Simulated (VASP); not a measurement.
Calculation: PW91 GGA, VASP's PBE PAW potentials (set 64) (plane waves; VASP).

A VASP calculation is set up with these files.

File POSCAR:
```
Mg2Ge
1.0
  0.0000000000   3.1950000000   3.1950000000
  3.1950000000   0.0000000000   3.1950000000
  3.1950000000   3.1950000000   0.0000000000
Mg Ge
2 1
Cartesian
  1.5975000000   1.5975000000   1.5975000000
  4.7925000000   4.7925000000   4.7925000000
  0.0000000000   0.0000000000   0.0000000000
```

File KPOINTS:
```
Automatic mesh
0
Gamma
6 6 6
0 0 0
```

### INCAR
```
SYSTEM = Mg2Ge
PREC = Accurate; ENCUT = 520; LREAL = .FALSE.
LASPH = .TRUE.
EDIFF = 1E-6; NELM = 100; ALGO = Normal
LMAXMIX = 4
ISMEAR = 0; SIGMA = 0.05
GGA = 91
IBRION = 2; NSW = 60; ISIF = 3
EDIFFG = -0.02
LWAVE = .FALSE.; LCHARG = .FALSE.
```

POTCAR, in this order: Mg Ge_d (PBE.64 set). Program: vasp_std.

Output of the run:

**OUTCAR**
```
 ion  position               nearest neighbor table
   1  0.250  0.250  0.250-   3 2.77   3 2.77   3 2.77   3 2.77   2 3.19   2 3.19   2 3.19   2 3.19
                             2 3.19   2 3.19
   2  0.750  0.750  0.750-   3 2.77   3 2.77   3 2.77   3 2.77   1 3.19   1 3.19   1 3.19   1 3.19
                             1 3.19   1 3.19
   3  0.000  0.000  0.000-   2 2.77   2 2.77   2 2.77   1 2.77   2 2.77   1 2.77   1 2.77   1 2.77
  LATTYP: Found a face centered cubic cell.
 ALAT       =     6.3900000000
 Subroutine PRICEL returns:
 Original cell was already a primitive cell.
 Subroutine GETGRP returns: Found 48 space group operations
The static configuration has the point symmetry O_h .
The dynamic configuration has the point symmetry O_h .
 Subroutine INISYM returns: Found 48 space group operations
 Subroutine IBZKPT returns following result:
 Found     16 irreducible k-points:

 Following reciprocal coordinates:
            Coordinates               Weight
  0.000000  0.000000  0.000000      1.000000
  0.166667  0.000000  0.000000      8.000000
  0.333333  0.000000  0.000000      8.000000
  0.500000  0.000000  0.000000      4.000000
  0.166667  0.166667  0.000000      6.000000
  0.333333  0.166667  0.000000     24.000000
  0.500000  0.166667  0.000000     24.000000
 -0.333333  0.166667  0.000000     24.000000
 -0.166667  0.166667  0.000000     12.000000
  0.333333  0.333333  0.000000      6.000000
  0.500000  0.333333  0.000000     24.000000
 -0.333333  0.333333  0.000000     12.000000
  0.500000  0.500000  0.000000      3.000000
  0.500000  0.333333  0.166667     24.000000
 -0.333333  0.333333  0.166667     24.000000
 -0.333333  0.500000  0.166667     12.000000
   k-points           NKPTS =     16   k-points in BZ     NKDIM =     16   number of bands    NBANDS=     13
   number of dos      NEDOS =    301   number of ions     NIONS =      3
   total plane-waves  NPLWV =  46656
   dimension x,y,z NGX =    36 NGY =   36 NGZ =   36
   dimension x,y,z NGXF=    72 NGYF=   72 NGZF=   72
...
```

**OSZICAR**
```
       N       E                     dE             d eps       ncg     rms          rms(c)
DAV:   1     0.801822471641E+02    0.80182E+02   -0.91837E+03   436   0.224E+03
DAV:   2     0.130339334652E+01   -0.78879E+02   -0.76524E+02   426   0.425E+02
DAV:   3    -0.860321915538E+01   -0.99066E+01   -0.97632E+01   501   0.101E+02
DAV:   4    -0.889350716019E+01   -0.29029E+00   -0.29017E+00   476   0.186E+01
DAV:   5    -0.890004386704E+01   -0.65367E-02   -0.65364E-02   542   0.295E+00    0.332E+00
DAV:   6    -0.847173403658E+01    0.42831E+00   -0.61951E-01   511   0.439E+00    0.172E+00
DAV:   7    -0.838746820151E+01    0.84266E-01   -0.30801E-01   516   0.392E+00    0.546E-01
DAV:   8    -0.838862318628E+01   -0.11550E-02   -0.18200E-02   501   0.237E+00    0.127E-01
DAV:   9    -0.838847479474E+01    0.14839E-03   -0.14158E-03   526   0.747E-01    0.257E-02
DAV:  10    -0.838848665329E+01   -0.11859E-04   -0.71050E-05   451   0.738E-02    0.106E-02
DAV:  11    -0.838849132755E+01   -0.46743E-05   -0.93984E-06   476   0.326E-02    0.288E-03
DAV:  12    -0.838849148003E+01   -0.15249E-06   -0.12979E-06   298   0.130E-02
   1 F= -.83884915E+01 E0= -.83884722E+01  d E =-.838849E+01
       N       E                     dE             d eps       ncg     rms          rms(c)
DAV:   1    -0.840134925127E+01   -0.12858E-01   -0.16907E-01   516   0.784E+00    0.615E-01
DAV:   2    -0.839206597818E+01    0.92833E-02   -0.15819E-02   496   0.223E+00    0.311E-01
DAV:   3    -0.838957683861E+01    0.24891E-02   -0.33573E-03   506   0.904E-01    0.930E-02
DAV:   4    -0.838929908846E+01    0.27775E-03   -0.24398E-04   491   0.259E-01    0.333E-02
DAV:   5    -0.838929008892E+01    0.89995E-05   -0.72775E-06   491   0.286E-02    0.119E-02
DAV:   6    -0.838928962984E+01    0.45908E-06   -0.10806E-06   241   0.201E-02
   2 F= -.83892896E+01 E0= -.83892747E+01  d E =-.798150E-03
```

### OUTCAR
```
------------------------ aborting loop because EDIFF is reached ----------------------------------------
  FORCE on cell =-STRESS in cart. coord.  units (eV):
  Direction    XX          YY          ZZ          XY          YZ          ZX
  --------------------------------------------------------------------------------------
  Total        0.0172797      0.0172797      0.0172797     -0.0000000      0.0000000      0.0000000
  in kB        0.4208153      0.4208153      0.4208153     -0.0000000      0.0000000      0.0000000
  external PRESSURE =       0.4208153 kB  Pullay stress =       0.0000000 kB
  volume of cell :       65.79
      direct lattice vectors                 reciprocal lattice vectors
     0.000000000  3.204115774  3.204115774    -0.156049293  0.156049293  0.156049293
     3.204115774  0.000000000  3.204115774     0.156049293 -0.156049293  0.156049293
     3.204115774  3.204115774  0.000000000     0.156049293  0.156049293 -0.156049293
  FREE ENERGIE OF THE ION-ELECTRON SYSTEM (eV)
  ---------------------------------------------------
  free  energy   TOTEN  =        -8.3892896298 eV

  energy  without entropy=       -8.3892598114  energy(sigma->0) =       -8.38927472

 reached required accuracy - stopping structural energy minimisation
```
(Selected blocks of OUTCAR.)

**CONTCAR**
```
Mg2Ge
   1.00000000000000
     0.0000000000000000    3.2041157741766306    3.2041157741766306
     3.2041157741766306    0.0000000000000000    3.2041157741766306
     3.2041157741766306    3.2041157741766306    0.0000000000000000
  Mg              Ge
     2     1
Direct
     0.2500000000000000    0.2500000000000000    0.2500000000000000
     0.7500000000000000    0.7500000000000000    0.7500000000000000
     1.0000000000000000    0.0000000000000000    1.0000000000000000
```

OUTCAR:
```
 val. band max:        3.4305541800   @ k =   0.0000   0.0000   0.0000

 cond. band min:       3.6113507114   @ k =   0.5000   0.5000   0.0000


 Fermi energy:         3.5209520529

 k-point     1 :       0.0000    0.0000    0.0000
  band No.  band energies     occupation
      1     -20.2528      2.00000
      2     -20.2527      2.00000
      3     -20.2527      2.00000
      4     -20.2350      2.00000
      5     -20.2350      2.00000
      6      -6.2558      2.00000
      7       3.4306      1.98944
      8       3.4306      1.98944
      9       3.4306      1.98944
     10       4.4232      0.00000
     11       6.2417      0.00000
     12       6.2417      0.00000
     13       6.2417      0.00000

 k-point     2 :       0.1667    0.0000    0.0000
  band No.  band energies     occupation
      1     -20.2527      2.00000
      2     -20.2525      2.00000
      3     -20.2525      2.00000
      4     -20.2349      2.00000
      5     -20.2349      2.00000
      6      -6.0321      2.00000
      7       1.5261      2.00000
      8       3.1808      2.00000
      9       3.1808      2.00000
     10       5.0135      0.00000
     11       6.6448      0.00000
     12       6.6448      0.00000
     13       7.1392      0.00000

 k-point     3 :       0.3333    0.0000    0.0000
  band No.  band energies     occupation
      1     -20.2526      2.00000
      2     -20.2519      2.00000
      3     -20.2519      2.00000
      4     -20.2348      2.00000
      5     -20.2348      2.00000
      6      -5.4586      2.00000
      7      -0.4629      2.00000
      8       2.8338      2.00000
      9       2.8338      2.00000
     10       4.5880      0.00000
     11       6.4667      0.00000
     12       6.4667      0.00000
     13       8.5147      0.00000

 k-point     4 :       0.5000    0.0000    0.0000
  band No.  band energies     occupation
      1     -20.2525      2.00000
      2     -20.2517      2.00000
      3     -20.2517      2.00000
...
```

The compound is Mg2Ge in the antifluorite structure. This run relaxes it. Symmetry was kept, so distortions that lower it aren't found. The start is the result of an earlier pass.
